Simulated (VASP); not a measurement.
# LiCl: structure and properties in VASP, part 2 of 5

What structure does LiCl take at this level, and what are its properties? Left out of this account: 1 further run (phonons: its modes failed a check). The start is a cell from a database of measured crystal structures.

VASP 6.6.1; r2SCAN with rVV10; plane waves and PAW (Li_sv, Cl).

So far, gap on the k-mesh (eV): step 2 (full relaxation (r2SCAN + rVV10)) 7.51. The relaxed cell has a = 5.058 Å (conventional setting).

## 3. Second relaxation

A relaxation keeps the plane waves of the cell it began with, so it is repeated from the new cell, on a basis made for it.

Input file INCAR:

```
SYSTEM = LiCl
PREC = Accurate
ENCUT = 650
EDIFF = 1E-06
NELM = 100
ISMEAR = 0
SIGMA = 0.05
LREAL = .FALSE.
ALGO = Normal
METAGGA = R2SCAN
LUSE_VDW = .TRUE.
IVDW_NL = 2
BPARAM = 11.95
CPARAM = 0.0093
LASPH = .TRUE.
NBANDS = 11
LORBIT = 11
LWAVE = .FALSE.
LCHARG = .FALSE.
KPAR = 2
IBRION = 2
NSW = 60
ISIF = 3
EDIFFG = -0.01
```

Input file POSCAR:

```
LiCl
1.0
    0.0000000000      2.5291077403      2.5291077403
    2.5291077403      0.0000000000      2.5291077403
    2.5291077403      2.5291077403      0.0000000000
Li Cl
1 1
Direct
    0.0000000000      0.0000000000      0.0000000000
    0.5000000000      0.5000000000      0.5000000000
```

Input file KPOINTS:

```
Automatic mesh
0
Gamma
8 8 8
0 0 0
```

Potentials, in the order of the species: Li_sv and Cl (PBE family, release 64).

Command:

```
$ mpirun -np 2 vasp_std
```

The log of the run:

```text
[banner, memory and clock lines left out]
running    2 mpi-ranks, on    1 nodes
 distrk:  each k-point on    1 cores,    2 groups
 distr:  one band on    1 cores,    1 groups

 POSCAR found type information on POSCAR LiCl
 POSCAR found :  2 types and       2 ions
 [... a notice as in an earlier step ...]

 [... a notice as in an earlier step ...]

 LDA part: xc-table for (None), standard interpolation
 POSCAR, INCAR and KPOINTS ok, starting setup
 FFT: planning ... GRIDC
 FFT: planning ... GRID_SOFT
 FFT: planning ... GRID
 WAVECAR not read
 entering main loop
       N       E                     dE             d eps       ncg     rms          rms(c)
Total rVV10 correction in eV:      0.2423148    10.2462457
Total rVV10 correction in eV:      0.2423148    10.2462457
DAV:   1     0.398292689848E+02    0.39829E+02   -0.45659E+03   638   0.992E+02
DAV:   2    -0.113118760830E+02   -0.51141E+02   -0.48084E+02   811   0.171E+02
DAV:   3    -0.142307518989E+02   -0.29189E+01   -0.29054E+01   829   0.410E+01
DAV:   4    -0.143090964578E+02   -0.78345E-01   -0.78255E-01   921   0.656E+00
DAV:   5    -0.143100553891E+02   -0.95893E-03   -0.95889E-03   812   0.678E-01    0.266E+00
Total rVV10 correction in eV:      0.2503697    10.2462452
Total rVV10 correction in eV:      0.2503697    10.2462452
DAV:   6    -0.123207284472E+02    0.19893E+01   -0.46628E-01   888   0.578E+00    0.243E+00
Total rVV10 correction in eV:      0.2676526    10.2462452
Total rVV10 correction in eV:      0.2676526    10.2462452
DAV:   7    -0.123255813425E+02   -0.48529E-02   -0.16622E-01   700   0.268E+00    0.678E-01
Total rVV10 correction in eV:      0.2614609    10.2462452
Total rVV10 correction in eV:      0.2614609    10.2462452
DAV:   8    -0.123224383128E+02    0.31430E-02   -0.45450E-02   849   0.121E+00    0.729E-01
Total rVV10 correction in eV:      0.2670241    10.2462452
Total rVV10 correction in eV:      0.2670241    10.2462452
DAV:   9    -0.123210613991E+02    0.13769E-02   -0.79101E-03   793   0.705E-01    0.645E-02
Total rVV10 correction in eV:      0.2671772    10.2462452
Total rVV10 correction in eV:      0.2671772    10.2462452
DAV:  10    -0.123211302060E+02   -0.68807E-04   -0.49321E-04   776   0.225E-01    0.297E-02
Total rVV10 correction in eV:      0.2672092    10.2462452
Total rVV10 correction in eV:      0.2672092    10.2462452
DAV:  11    -0.123211891628E+02   -0.58957E-04   -0.20509E-05   813   0.397E-02    0.137E-02
Total rVV10 correction in eV:      0.2672957    10.2462452
Total rVV10 correction in eV:      0.2672957    10.2462452
DAV:  12    -0.123212178402E+02   -0.28677E-04   -0.25622E-06   796   0.176E-02    0.776E-03
Total rVV10 correction in eV:      0.2672944    10.2462452
Total rVV10 correction in eV:      0.2672944    10.2462452
DAV:  13    -0.123212116341E+02    0.62061E-05   -0.43540E-07   492   0.509E-03    0.274E-03
Total rVV10 correction in eV:      0.2672973    10.2462452
Total rVV10 correction in eV:      0.2672973    10.2462452
DAV:  14    -0.123212124134E+02   -0.77934E-06   -0.32336E-08   433   0.191E-03
Total rVV10 correction in eV:      0.2672972    10.2462452
Total rVV10 correction in eV:      0.2672972    10.2462452
Total rVV10 correction in eV:      0.2672969    10.2462452
Total rVV10 correction in eV:      0.2672969    10.2462452
   1 F= -.12321212E+02 E0= -.12321212E+02  d E =-.123212E+02
 curvature:   0.00 expect dE= 0.000E+00 dE for cont linesearch  0.000E+00
 trial: gam= 0.00000 g(F)=  0.172E-60 g(S)=  0.482E-05 ort = 0.000E+00 (trialstep = 0.100E+01)
 search vector abs. value=  0.482E-05
 reached required accuracy - stopping structural energy minimisation
```

The job ended after 85 s (2 MPI ranks of AMD EPYC 7R43, shared host; peak memory 0.48 GiB; 2.8 min of CPU time).

OUTCAR, selected parts (step 3):

```text
  LATTYP: Found a face centered cubic cell.
 ALAT       =     5.0582154806

The static configuration has the point symmetry O_h .

 Found     29 irreducible k-points:

   ENCUT  =  650.0 eV  47.77 Ry    6.91 a.u.   7.44  7.44  7.44*2*pi/ulx,y,z

   NELECT =      10.0000    total number of electrons

 E-fermi :   0.9164

 k-point     1 :       0.0000    0.0000    0.0000
  band No.  band energies     occupation
      1     -44.1898      2.00000
      2     -13.6314      2.00000
      3       0.5133      2.00000
      4       0.5133      2.00000
      5       0.5133      2.00000
      6       8.0218      0.00000
      7      13.1684      0.00000
      8      13.1684      0.00000
      9      13.1684      0.00000
     10      15.9848      0.00000
    ...

 k-point     2 :       0.1250    0.0000    0.0000
  band No.  band energies     occupation
      1     -44.1892      2.00000
      2     -13.5465      2.00000
      3      -0.0410      2.00000
      4       0.4661      2.00000
      5       0.4661      2.00000
      6       8.4712      0.00000
      7      12.4469      0.00000
      8      13.1655      0.00000
      9      13.1656      0.00000
     10      14.5621      0.00000
    ...

  Total       -0.0081651     -0.0081651     -0.0081651     -0.0000000      0.0000000     -0.0000000
  in kB       -0.4043351     -0.4043351     -0.4043351     -0.0000000      0.0000000     -0.0000000
  external PRESSURE =      -0.4043351 kB  Pullay stress =       0.0000000 kB

  energy-cutoff  :      650.00
  volume of cell :       32.35
      direct lattice vectors                 reciprocal lattice vectors
     0.000000000  2.529107740  2.529107740    -0.197698181  0.197698181  0.197698181
     2.529107740  0.000000000  2.529107740     0.197698181 -0.197698181  0.197698181
     2.529107740  2.529107740  0.000000000     0.197698181  0.197698181 -0.197698181

 POSITION                                       TOTAL-FORCE (eV/Angst)
 -----------------------------------------------------------------------------------
      0.00000      0.00000      0.00000         0.000000     -0.000000     -0.000000
      2.52911      2.52911      2.52911        -0.000000      0.000000      0.000000
 -----------------------------------------------------------------------------------
    total drift:                               -0.000000     -0.000000      0.000000

  FREE ENERGIE OF THE ION-ELECTRON SYSTEM (eV)
  ---------------------------------------------------
  free  energy   TOTEN  =       -12.3212124134 eV

  energy  without entropy=      -12.3212124134  energy(sigma->0) =      -12.32121241

 total charge
# of ion       s       p       d       tot
------------------------------------------
    1        2.005   0.011   0.000   2.016
    2        1.596   3.628   0.000   5.225
--------------------------------------------------
tot          3.601   3.639   0.000   7.241

[... 5 parts as in an earlier step ...]

[... 6 further parts left out ...]
```

CONTCAR:

```
LiCl
   1.00000000000000
     0.0000000000000000    2.5291077403000002    2.5291077403000002
     2.5291077403000002    0.0000000000000000    2.5291077403000002
     2.5291077403000002    2.5291077403000002    0.0000000000000000
  Li              Cl
     1     1
Direct
     0.0000000000000000    0.0000000000000000    0.0000000000000000
     0.5000000000000000    0.5000000000000000    0.5000000000000000
```

Little changed from the start: no atom moved by 0.005 Å and no cell edge by 0.1 %.

Numbers from this step:

| Quantity | Value |
| --- | --- |
| Fermi energy | 0.9164 eV |
| pressure | -0.04043 GPa |
| SCF cycles over all ionic steps | 14 |

It ends with forces that vanish by symmetry and a pressure of -0.04 GPa. The volume moved by under 0.01 %: the run met its threshold at the first step.

## 4. Single point with fields (r2SCAN + rVV10)

The relaxed cell gets a fresh self-consistent run, on a basis set for its own volume, to fix the density and to check the remaining stress.

INCAR, as its differences from that of step 3:

```diff
@@ -18,7 +18,5 @@
 LWAVE = .FALSE.
-LCHARG = .FALSE.
-KPAR = 2
-IBRION = 2
-NSW = 60
-ISIF = 3
-EDIFFG = -0.01
+LCHARG = .TRUE.
+ISIF = 2
+LELF = .TRUE.
+LVHAR = .TRUE.
```

POSCAR is that of step 3.

KPOINTS is that of step 3.

Command:

```
$ mpirun -np 2 vasp_std
```

The log of the run:

```text
[banner, memory and clock lines left out]
running    2 mpi-ranks, on    1 nodes
 distrk:  each k-point on    2 cores,    1 groups
 distr:  one band on    1 cores,    2 groups

 POSCAR found type information on POSCAR LiCl
 POSCAR found :  2 types and       2 ions
 [... a notice as in an earlier step ...]

 [... a notice as in an earlier step ...]

 LDA part: xc-table for (None), standard interpolation
|                                                                             |
|           W    W    AA    RRRRR   N    N  II  N    N   GGGG   !!!           |
|           W    W   A  A   R    R  NN   N  II  NN   N  G    G  !!!           |
|           W    W  A    A  R    R  N N  N  II  N N  N  G       !!!           |
|           W WW W  AAAAAA  RRRRR   N  N N  II  N  N N  G  GGG   !            |
|           WW  WW  A    A  R   R   N   NN  II  N   NN  G    G                |
|           W    W  A    A  R    R  N    N  II  N    N   GGGG   !!!           |
|                                                                             |
|     The number of bands has been changed from the values supplied in        |
|     The orbitals not found in the WAVECAR file will be initialized with     |
|     random numbers, which is usually adequate. For correlated               |
|     calculations, however, you should redo the groundstate calculation.     |
|     I found NBANDS = 11. Now, NBANDS = 12.                                  |
|                                                                             |

 POSCAR, INCAR and KPOINTS ok, starting setup
 FFT: planning ... GRIDC
 FFT: planning ... GRID_SOFT
 FFT: planning ... GRID
 WAVECAR not read
 entering main loop
       N       E                     dE             d eps       ncg     rms          rms(c)
Total rVV10 correction in eV:      0.2423148    10.2462457
DAV:   1     0.408876512332E+02    0.40888E+02   -0.47811E+03   696   0.910E+02
DAV:   2    -0.112795721514E+02   -0.52167E+02   -0.49334E+02   884   0.163E+02
DAV:   3    -0.142416419494E+02   -0.29621E+01   -0.29515E+01   952   0.392E+01
DAV:   4    -0.143095801746E+02   -0.67938E-01   -0.67921E-01   988   0.595E+00
DAV:   5    -0.143100728354E+02   -0.49266E-03   -0.49266E-03   940   0.489E-01    0.266E+00
Total rVV10 correction in eV:      0.2503700    10.2462452
DAV:   6    -0.123207205125E+02    0.19894E+01   -0.45908E-01   884   0.529E+00    0.243E+00
Total rVV10 correction in eV:      0.2677162    10.2462452
DAV:   7    -0.123257192959E+02   -0.49988E-02   -0.16095E-01   796   0.247E+00    0.680E-01
Total rVV10 correction in eV:      0.2614450    10.2462452
DAV:   8    -0.123224447092E+02    0.32746E-02   -0.44631E-02   964   0.112E+00    0.733E-01
Total rVV10 correction in eV:      0.2670197    10.2462452
DAV:   9    -0.123210652632E+02    0.13794E-02   -0.75890E-03   864   0.645E-01    0.660E-02
Total rVV10 correction in eV:      0.2671821    10.2462452
DAV:  10    -0.123211376618E+02   -0.72399E-04   -0.47442E-04   856   0.205E-01    0.263E-02
Total rVV10 correction in eV:      0.2672150    10.2462452
DAV:  11    -0.123211893738E+02   -0.51712E-04   -0.26686E-05   904   0.384E-02    0.137E-02
Total rVV10 correction in eV:      0.2672954    10.2462452
DAV:  12    -0.123212212486E+02   -0.31875E-04   -0.37150E-06   904   0.155E-02    0.623E-03
Total rVV10 correction in eV:      0.2672962    10.2462452
DAV:  13    -0.123212113395E+02    0.99091E-05   -0.40399E-07   544   0.444E-03    0.192E-03
Total rVV10 correction in eV:      0.2672968    10.2462452
DAV:  14    -0.123212123068E+02   -0.96728E-06   -0.31783E-08   428   0.176E-03
Total rVV10 correction in eV:      0.2672975    10.2462452
Total rVV10 correction in eV:      0.2672969    10.2462452
   1 F= -.12321212E+02 E0= -.12321212E+02  d E =-.100966E-17
```

The job ended after 69 s (2 MPI ranks; peak memory 0.34 GiB; 2.3 min of CPU time).

OUTCAR, selected parts (step 4):

```text
The static configuration has the point symmetry O_h .

 Found     29 irreducible k-points:

   k-points           NKPTS =     29   k-points in BZ     NKDIM =     29   number of bands    NBANDS=     12

   NELECT =      10.0000    total number of electrons

 E-fermi :   0.7997

 k-point     3 :       0.2500    0.0000    0.0000
  band No.  band energies     occupation
      1     -44.1880      2.00000
      2     -13.3294      2.00000
      3      -1.1733      2.00000
      4       0.3581      2.00000
      5       0.3581      2.00000
      6       8.7170      0.00000
      7      12.0621      0.00000
      8      12.0624      0.00000
      9      12.5529      0.00000
     10      15.3608      0.00000
    ...

 k-point     5 :       0.5000    0.0000    0.0000
  band No.  band energies     occupation
      1     -44.1862      2.00000
      2     -12.9870      2.00000
      3      -2.5216      2.00000
      4       0.2185      2.00000
      5       0.2185      2.00000
      6       8.0343      0.00000
      7      10.7989      0.00000
      8      10.7992      0.00000
      9      15.1401      0.00000
     10      18.7140      0.00000
    ...

  Total       -0.0080463     -0.0080463     -0.0080463      0.0000000      0.0000000     -0.0000000
  in kB       -0.3984521     -0.3984521     -0.3984521      0.0000000      0.0000000     -0.0000000
  external PRESSURE =      -0.3984521 kB  Pullay stress =       0.0000000 kB

 POSITION                                       TOTAL-FORCE (eV/Angst)
 -----------------------------------------------------------------------------------
      0.00000      0.00000      0.00000        -0.000000     -0.000000      0.000000
      2.52911      2.52911      2.52911         0.000000      0.000000     -0.000000
 -----------------------------------------------------------------------------------
    total drift:                               -0.000000     -0.000000      0.000000

  FREE ENERGIE OF THE ION-ELECTRON SYSTEM (eV)
  ---------------------------------------------------
  free  energy   TOTEN  =       -12.3212123068 eV

  energy  without entropy=      -12.3212123068  energy(sigma->0) =      -12.32121231

[... 11 parts as in an earlier step ...]

[... 2 further parts left out ...]
```

This step gave:

| Property | Result |
| --- | --- |
| SCF cycles | 14 |
| bands | 12 |
| Fermi energy | 0.7997 eV |
| pressure | -0.03985 GPa |

Valence electrons inside each PAW sphere by angular momentum. Sphere charges, by row:

| atom | s (e) | p (e) | d (e) | tot (e) |
| --- | --- | --- | --- | --- |
| Li1 | 2.005 | 0.011 | 0 | 2.016 |
| Cl2 | 1.596 | 3.629 | 0 | 5.225 |

Valence density in the ac plane of the conventional cell at fractional y = 0.000, with atoms of Li and Cl within 0.2 Å of it. It is the smooth field of the valence electrons, not physical close to the nuclei.

Values in units of 1e0 e/Å³, 14 rows by 14 columns, each cell a mean:
```
4.7 1.0 0.1 0.2 0.6 1.4 1.4 1.1 1.6 0.9 0.3 0.1 0.2 2.9
0.4 0.1 0.1 0.1 0.3 0.8 1.4 1.5 1.1 0.5 0.2 0.1 0.1 0.2
0.1 0.1 0.1 0.1 0.1 0.3 0.6 0.6 0.4 0.2 0.1 0.1 0.1 0.1
0.3 0.2 0.1 0.1 0.1 0.1 0.2 0.2 0.1 0.1 0.1 0.1 0.2 0.3
1.0 0.7 0.3 0.1 0.1 0.1 0.1 0.1 0.1 0.1 0.1 0.2 0.5 0.9
1.6 1.5 0.7 0.2 0.1 0.1 1.0 1.6 0.3 0.1 0.1 0.4 1.1 1.6
0.5 1.6 1.0 0.3 0.1 0.4 4.7 7.6 1.6 0.1 0.2 0.6 1.5 1.1
1.1 1.6 0.9 0.3 0.1 0.2 2.9 4.7 1.0 0.1 0.2 0.6 1.4 1.4
1.5 1.1 0.5 0.2 0.1 0.1 0.2 0.4 0.1 0.1 0.1 0.3 0.8 1.4
0.6 0.4 0.2 0.1 0.1 0.1 0.1 0.1 0.1 0.1 0.1 0.1 0.3 0.6
0.2 0.1 0.1 0.1 0.1 0.2 0.3 0.3 0.2 0.1 0.1 0.1 0.1 0.2
0.1 0.1 0.1 0.1 0.2 0.5 0.9 1.0 0.7 0.3 0.1 0.1 0.1 0.1
1.6 0.3 0.1 0.1 0.4 1.1 1.6 1.6 1.5 0.7 0.2 0.1 0.1 1.0
7.6 1.6 0.1 0.2 0.6 1.5 1.1 0.5 1.6 1.0 0.3 0.1 0.4 4.7
```
Columns run along a (5.1 Å), rows up along c (5.1 Å), edges of the conventional cell, whose origin can differ from the input's. Atoms in or near the plane, at fractional coordinates: Li at (0.00, 0.00), Li at (0.50, 0.50), Cl at (0.50, 0.00), Cl at (0.00, 0.50).

Electrostatic potential energy in the ac plane of the conventional cell at fractional y = 0.000, with atoms of Li and Cl within 0.2 Å of it. With pseudopotentials it is smooth inside the atoms' cores, unlike the true potential.

Ten even steps from '_' (-85 eV) to '@' (6 eV), each cell a mean:
```
==##@@@@@@++____::%%@@@@%%**
%%@@@@@@@@%%++==##@@@@@@@@%%
@@@@@@@@@@@@@@@@@@@@@@@@@@@@
@@@@@@@@@@@@@@@@@@@@@@@@@@@@
##%%@@@@@@@@@@@@@@@@@@@@@@%%
..==%%@@@@@@####%%@@@@@@##::
__..##@@@@%%==--##@@@@@@==__
__::%%@@@@%%**==##@@@@@@++__
==##@@@@@@@@%%%%@@@@@@@@%%++
@@@@@@@@@@@@@@@@@@@@@@@@@@@@
@@@@@@@@@@@@@@@@@@@@@@@@@@@@
@@@@@@@@@@@@%%##%%@@@@@@@@@@
##%%@@@@@@##::..==%%@@@@@@##
--##@@@@@@==____..##@@@@%%==
```
Columns run along a (5.1 Å; values clipped at the 3rd and 97th percentile), rows up along c (5.1 Å), edges of the conventional cell, whose origin can differ from the input's. Atoms in or near the plane, at fractional coordinates: Li at (0.00, 0.00), Li at (0.50, 0.50), Cl at (0.50, 0.00), Cl at (0.00, 0.50).

ELF in the ac plane of the conventional cell at fractional y = 0.000, with atoms of Li and Cl within 0.2 Å of it. It is the smooth field of the valence electrons, not physical close to the nuclei.

Ten even steps from '0' (0.03) to '9' (0.96), each cell a mean:
```
93058865887217
10037888885101
21014788862012
76301355410257
88730000001688
78861035104888
47872199505885
58872179305886
88851011003788
88620122101478
54102577630135
00016888873000
51048887886103
95058854787219
```
Columns run along a (5.1 Å), rows up along c (5.1 Å), edges of the conventional cell, whose origin can differ from the input's. Atoms in or near the plane, at fractional coordinates: Li at (0.00, 0.00), Li at (0.50, 0.50), Cl at (0.50, 0.00), Cl at (0.00, 0.50).

In this run the pressure is -0.04 GPa, small enough to go on.

(Continued in part 3 of 5.)

[Lines on the potential files, build, host, timing and source positions are cut from VASP's logs without a mark.]

[Logs are printed without paths, hosts, clocks, repeated set-up lines and the standing remarks that a program may print on its own settings, such as how far it seeks lower states.]

[Hosts, paths, dates, database ids (printed as entryN), source tags and the programs' standing remarks are cut or masked in the printed files.]

[A measured line is paired with the nearest computed mode of its activity, which favours agreement.]

[In band tables of VASP the shares of atoms and orbitals are scaled to a sum of 1 inside the atoms' spheres.]
